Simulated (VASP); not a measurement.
OSZICAR of a VASP run on Sb (a7):

OSZICAR:
```
       N       E                     dE             d eps       ncg     rms          rms(c)
DAV:   1    -0.182423663786E+01   -0.18242E+01   -0.39529E+03  2628   0.913E+02
DAV:   2    -0.501018760921E+02   -0.48278E+02   -0.47215E+02  3648   0.137E+02
DAV:   3    -0.516696136951E+02   -0.15677E+01   -0.15339E+01  3298   0.296E+01
DAV:   4    -0.516822580697E+02   -0.12644E-01   -0.12619E-01  3386   0.289E+00
DAV:   5    -0.516823343733E+02   -0.76304E-04   -0.76290E-04  3268   0.223E-01    0.352E+00
DAV:   6    -0.506441589991E+02    0.10382E+01   -0.26022E-01  2724   0.418E+00    0.262E+00
DAV:   7    -0.513613656198E+02   -0.71721E+00   -0.24254E-01  2653   0.475E+00    0.149E+00
DAV:   8    -0.507271365741E+02    0.63423E+00   -0.22215E-01  2647   0.467E+00    0.220E-01
DAV:   9    -0.507182741558E+02    0.88624E-02   -0.37067E-03  2958   0.574E-01    0.328E-01
DAV:  10    -0.507182191999E+02    0.54956E-04   -0.27172E-05  3396   0.560E-02    0.331E-01
DAV:  11    -0.507196052756E+02   -0.13861E-02   -0.14951E-04  2743   0.106E-01    0.249E-01
DAV:  12    -0.507284783939E+02   -0.88731E-02   -0.46448E-03  2666   0.662E-01    0.183E-01
DAV:  13    -0.507285942768E+02   -0.11588E-03   -0.63749E-05  3073   0.761E-02    0.157E-01
DAV:  14    -0.507286054724E+02   -0.11196E-04   -0.86495E-06  2704   0.338E-02    0.927E-02
DAV:  15    -0.507287835509E+02   -0.17808E-03   -0.69082E-05  2658   0.760E-02    0.622E-02
DAV:  16    -0.507288062942E+02   -0.22743E-04   -0.22010E-06  2744   0.170E-02    0.508E-02
DAV:  17    -0.507288528236E+02   -0.46529E-04   -0.23616E-05  2667   0.497E-02    0.103E-02
DAV:  18    -0.507288533753E+02   -0.55175E-06   -0.82611E-07  1539   0.111E-02
   1 F= -.41740900E+02 E0= -.41740330E+02  d E =-.417409E+02
       N       E                     dE             d eps       ncg     rms          rms(c)
DAV:   1    -0.483822474200E+02    0.23466E+01   -0.15907E+01  2974   0.264E+01    0.400E+00
DAV:   2    -0.482709211429E+02    0.11133E+00   -0.35925E-01  2952   0.536E+00    0.240E+00
DAV:   3    -0.481485801157E+02    0.12234E+00   -0.14805E-01  2654   0.325E+00    0.194E-01
DAV:   4    -0.482095236036E+02   -0.60943E-01   -0.53381E-02  2752   0.174E+00    0.152E-01
DAV:   5    -0.482098207894E+02   -0.29719E-03   -0.14393E-03  2963   0.369E-01    0.106E-01
DAV:   6    -0.482089937396E+02    0.82705E-03   -0.17354E-03  2691   0.546E-01    0.399E-02
DAV:   7    -0.482100173968E+02   -0.10237E-02   -0.91427E-04  2674   0.462E-01    0.860E-03
DAV:   8    -0.482100322564E+02   -0.14860E-04   -0.83768E-06  3293   0.308E-02    0.788E-03
DAV:   9    -0.482100655481E+02   -0.33292E-04   -0.10195E-05  2684   0.583E-02    0.673E-03
DAV:  10    -0.482100638053E+02    0.17428E-05   -0.13139E-07  1398   0.483E-03    0.244E-03
DAV:  11    -0.482100666711E+02   -0.28658E-05   -0.11890E-06  2573   0.202E-02    0.219E-03
DAV:  12    -0.482100666689E+02    0.22852E-08   -0.21902E-08  1361   0.283E-03
   2 F= -.41049409E+02 E0= -.41049314E+02  d E =0.691491E+00
       N       E                     dE             d eps       ncg     rms          rms(c)
DAV:   1    -0.503931551649E+02   -0.21831E+01   -0.80697E+00  3008   0.174E+01    0.283E+00
DAV:   2    -0.503243276733E+02    0.68827E-01   -0.31453E-01  2782   0.453E+00    0.180E+00
DAV:   3    -0.502814891379E+02    0.42839E-01   -0.92279E-02  2670   0.258E+00    0.238E-01
DAV:   4    -0.503136524065E+02   -0.32163E-01   -0.29074E-02  2847   0.132E+00    0.112E-01
DAV:   5    -0.503139605536E+02   -0.30815E-03   -0.78500E-04  2862   0.241E-01    0.889E-02
DAV:   6    -0.503138012105E+02    0.15934E-03   -0.93498E-05  2822   0.125E-01    0.155E-02
DAV:   7    -0.503140177029E+02   -0.21649E-03   -0.22607E-04  2668   0.218E-01    0.672E-03
DAV:   8    -0.503140487481E+02   -0.31045E-04   -0.71624E-06  2804   0.429E-02    0.477E-03
DAV:   9    -0.503140492696E+02   -0.52154E-06   -0.66183E-07  2263   0.750E-03
   3 F= -.41833564E+02 E0= -.41832840E+02  d E =-.926640E-01
       N       E                     dE             d eps       ncg     rms          rms(c)
DAV:   1    -0.502913825102E+02    0.22666E-01   -0.22341E-03  2875   0.291E-01    0.454E-02
DAV:   2    -0.502913684164E+02    0.14094E-04   -0.69393E-05  2780   0.732E-02    0.278E-02
DAV:   3    -0.502913592914E+02    0.91251E-05   -0.25573E-05  2720   0.456E-02    0.283E-03
DAV:   4    -0.502913684445E+02   -0.91532E-05   -0.68182E-06  2710   0.201E-02    0.256E-03
DAV:   5    -0.502913684398E+02    0.47291E-08   -0.14143E-07  1357   0.341E-03
   4 F= -.41833887E+02 E0= -.41833156E+02  d E =-.929870E-01
       N       E                     dE             d eps       ncg     rms          rms(c)
DAV:   1    -0.502810111860E+02    0.10357E-01   -0.45039E-04  2853   0.131E-01    0.187E-02
DAV:   2    -0.502810094495E+02    0.17365E-05   -0.13468E-05  2801   0.320E-02    0.116E-02
DAV:   3    -0.502810092220E+02    0.22751E-06   -0.49202E-06  2708   0.193E-02
   5 F= -.41833918E+02 E0= -.41833190E+02  d E =-.930185E-01
       N       E                     dE             d eps       ncg     rms          rms(c)
DAV:   1    -0.502808876814E+02    0.12177E-03   -0.17192E-03  3117   0.273E-01    0.101E-02
DAV:   2    -0.502808968569E+02   -0.91755E-05   -0.58502E-05  2896   0.683E-02    0.581E-03
DAV:   3    -0.502808974197E+02   -0.56283E-06   -0.73490E-07  2174   0.934E-03
   6 F= -.41834000E+02 E0= -.41833272E+02  d E =-.820401E-04
       N       E                     dE             d eps       ncg     rms          rms(c)
DAV:   1    -0.502804483520E+02    0.44850E-03   -0.10957E-02  3114   0.688E-01    0.253E-02
DAV:   2    -0.502805062126E+02   -0.57861E-04   -0.37414E-04  2883   0.172E-01    0.147E-02
DAV:   3    -0.502805100339E+02   -0.38213E-05   -0.48073E-06  3339   0.231E-02    0.536E-03
DAV:   4    -0.502805112789E+02   -0.12450E-05   -0.15957E-06  1562   0.100E-02    0.598E-04
DAV:   5    -0.502805112540E+02    0.24881E-07   -0.30125E-07  1385   0.542E-03
   7 F= -.41834103E+02 E0= -.41833379E+02  d E =-.184548E-03
```

Question: Which electronic solver shows in the log?

Answer: It is blocked Davidson (ALGO = Normal, or the opening steps of other solvers). The INCAR had ALGO = Normal.

Question: Can the final energy be trusted as converged?

Answer: Self-consistency was reached. It stopped with EDIFF = 1E-6, NELM = 100, NSW = 40 and EDIFFG = -0.02 after 7 ionic steps (r2SCAN meta-GGA, plane waves, VASP's PBE PAW potentials (set 64)). Energy and stress use the plane-wave basis of the starting cell.

The crystal is Sb, set up in the a7 structure. This run relaxes it under an external pressure of 30 GPa, where the cell is almost simple cubic (rhombohedral angle 59.94°, internal coordinate 0.2501). F and E0 on the numbered lines include the pressure–volume term, so they are enthalpies. Symmetry was kept, so distortions that lower it aren't found. Real antimony has left the a7 structure for other phases at this pressure, so this is a hypothetical compressed state, not the stable one.
